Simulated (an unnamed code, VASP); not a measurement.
# CoAsPtS2: VASP beside the unnamed code

The input POSCAR:

```
CoAsPtS2
1.0
    3.7815366600      0.0000000000      0.0000000000
    1.8907678200     -7.9919692700      0.0000000000
    0.0000000000      0.0000000000     -5.8917872100
Pt Co As S
2 2 2 4
Direct
    0.2330000000      0.6400000000      0.7500000000
    0.8730000000      0.3600000000      0.2500000000
    0.5060000000      0.0920000000      0.7510000000
    0.5980000000      0.9080000000      0.2510000000
    0.2820000000      0.5400000000      0.1330000000
    0.8220000000      0.4600000000      0.6330000000
    0.4660000000      0.1680000000      0.3500000000
    0.6340000000      0.8320000000      0.8500000000
    0.1660000000      0.7680000000      0.3500000000
    0.9340000000      0.2320000000      0.8500000000
```

The input INCAR.step1:

```
SYSTEM = CoAsPtS2
  PREC = Accurate
  ENCUT = 520
  ISMEAR = -1
  SIGMA = 0.1
  LREAL = .False.
  LASPH = .True.
  NELM = 100
  NBANDS = 47
  GGA = PE
  ALGO = Normal
  EDIFF = 1E-4
  LWAVE = .True.
  LCHARG = .False.
```

Contents of INCAR.step2:

```
SYSTEM = CoAsPtS2
  PREC = Accurate
  ENCUT = 520
  EDIFF = 1E-6
  ISMEAR = -1
  SIGMA = 0.1
  LREAL = .False.
  LASPH = .True.
  NELM = 100
  ALGO = Normal
  ISIF = 2
  LWAVE = .False.
  LCHARG = .False.
  METAGGA = R2SCAN
  LMIXTAU = .True.
  NBANDS = 47
  ISTART = 1
```

File KPOINTS:

```
regular mesh
0
Gamma
  5 5 3
  0 0 0
```

Input for the unnamed code:

```yaml
crystal:
  lattice:
    - [3.78153666, 0.0, 0.0]
    - [1.89076782, -7.99196927, 0.0]
    - [0.0, 0.0, -5.89178721]
  atoms:
    - { symbol: Pt, position: [0.233, 0.64, 0.75] }
    - { symbol: Pt, position: [0.873, 0.36, 0.25] }
    - { symbol: Co, position: [0.506, 0.092, 0.751] }
    - { symbol: Co, position: [0.598, 0.908, 0.251] }
    - { symbol: As, position: [0.282, 0.54, 0.133] }
    - { symbol: As, position: [0.822, 0.46, 0.633] }
    - { symbol: S, position: [0.466, 0.168, 0.35] }
    - { symbol: S, position: [0.634, 0.832, 0.85] }
    - { symbol: S, position: [0.166, 0.768, 0.35] }
    - { symbol: S, position: [0.934, 0.232, 0.85] }
  symmetry: { tolerance: 0.0003 }
kpoints:
  mp_grid: { grid: [5, 5, 3], shift: [0, 0, 0] }
magnetization:
  spin_polarized: false
scf:
  occupations: { method: fermi_dirac }
  convergence: { dr2_threshold: 1.0e-08 }
hamiltonian:
  pseudopotentials: { kind: paw }
  xc: r2scan
basis:
  ecutwfc: 500
output:
  forces: true
  stress: true
  eigenvalues: true
```

The cell was built by a generator and needn't be a form met in nature.

Alike in both runs: task single point; functional r2SCAN; k mesh 5 × 5 × 3; no spin polarisation.

|  | VASP | unnamed code |
| --- | --- | --- |
| version | VASP 6.6.1 | unnamed code |
| potentials or method | VASP PAW PBE potentials, release 64 (Pt, Co, As, S) | PAW plane waves |
| plane-wave cutoff (eV) | 520 | 500 |
| occupations | fermi-dirac, width 0.1 eV | fermi-dirac |
| valence electrons in the cell | 72 | 124 |

```tsv
	VASP	unnamed code	unnamed code less VASP
gap on the k mesh at the Fermi level (eV)	none	none	-
pressure (GPa)	-5.1	-5.0	+0.05
largest component of the traceless stress (GPa)	2.68	2.69	+0.007
rms of the force components (eV/Å)	0.673	0.676	+0.0023
```

Atom by atom the forces differ by 0.009 eV/Å (rms over components). A gap of «none» marks a metal or a gap that the smearing closes. The two sets of potentials don't hold the same shells in valence. The unnamed code warned: «stress_scf_threshold_loose».

Caveats: the PAW data sets were made with another functional, which shifts forces and pressure a little (VASP); the run has no spin polarisation. With open d or f shells a metallic result of r2SCAN can be an artefact of self-interaction; +U or a hybrid may open a gap. Spin polarisation is off, so any magnetic state and its effect on volume and gap are missing.

How long it took:

- unnamed code: 39 s of wall time on 1 thread of an Intel Xeon Platinum 8559C (Emerald Rapids), started by `dft run input.yaml --threads 1 --pin off --max-ram 2560MiB --backend cpu --events-out ev --progress --plain --runs-dir out`.

Each run was timed once on a shared host, so it is rough. A time includes anything else that the run computed. The unnamed code was a development build. These times show the scale of the cost.
